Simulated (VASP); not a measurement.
Input:

```xyz
2
Lattice="0.0000 1.7783 1.7783 1.7783 0.0000 1.7783 1.7783 1.7783 0.0000" Properties=species:S:1:pos:R:3 pbc="T T T"
C      0.0000     0.0000     0.0000
C      0.8892     0.8892     0.8892
```

Computed with PBEsol GGA, VASP's PBE PAW potentials (set 64) (plane waves; VASP). Settings: 600 eV cut-off, 12×12×12 Γ-centred mesh, Gaussian smearing of 0.050 eV, potentials C.

Each row applies one change to this cell, which was relaxed at other settings and keeps the small stress of the first row; at a fixed cut-off the stress holds a Pulay part, so it need not integrate to ΔE exactly. Stress is in GPa, positive when the cell is compressed; gaps are those on the k-mesh, and 0.00 means metallic.

| change | ΔE (meV/atom) | σxx | σyy | σzz | largest shear component, with its sign (GPa) | largest force (eV/Å) | gap (eV) |
|---|---|---|---|---|---|---|---|
| none | 0.0 | -0.65 | -0.65 | -0.65 | 0.00 | 0.000 | 4.06 |
| shear strain γ_yz = -1.5 % with the ions relaxed | 2.3 | -0.63 | -0.50 | -0.50 | 8.60 | 0.000 | 4.01 |
| shear strain γ_xz = +1.0 % | 1.0 | -0.57 | -0.63 | -0.57 | -5.79 | 0.040 | 4.05 |
| uniaxial strain of -4.0 % along z | (withheld) | (withheld) | (withheld) | (withheld) | (withheld) | (withheld) | (withheld) |
| biaxial strain of -0.5 % in the xz plane | 1.1 | 5.52 | 0.79 | 5.52 | 0.00 | 0.000 | 4.01 |
| isotropic strain of -3.0 % | (withheld) | (withheld) | (withheld) | (withheld) | (withheld) | (withheld) | (withheld) |
| isotropic strain of +2.0 % | 27.0 | -24.56 | -24.56 | -24.56 | 0.00 | 0.000 | 3.92 |
| isotropic strain of -0.5 % | 1.8 | 6.30 | 6.30 | 6.30 | 0.00 | 0.000 | 4.09 |

Some entries are withheld; supply them.

- uniaxial strain of -4.0 % along z, ΔE (meV/atom): 31.2
- uniaxial strain of -4.0 % along z, σxx: 6.53
- uniaxial strain of -4.0 % along z, σyy: 6.53
- uniaxial strain of -4.0 % along z, σzz: 44.33
- uniaxial strain of -4.0 % along z, largest shear component, with its sign (GPa): 0.00
- uniaxial strain of -4.0 % along z, largest force (eV/Å): 0.000
- uniaxial strain of -4.0 % along z, gap (eV): 3.10
- isotropic strain of -3.0 %, ΔE (meV/atom): 69.7
- isotropic strain of -3.0 %, σxx: 47.85
- isotropic strain of -3.0 %, σyy: 47.85
- isotropic strain of -3.0 %, σzz: 47.85
- isotropic strain of -3.0 %, largest shear component, with its sign (GPa): 0.00
- isotropic strain of -3.0 %, largest force (eV/Å): 0.000
- isotropic strain of -3.0 %, gap (eV): 4.27

Failed runs are left out, and for metals the shear rows, which the mesh's noise covers.

The compound is C in the diamond structure.
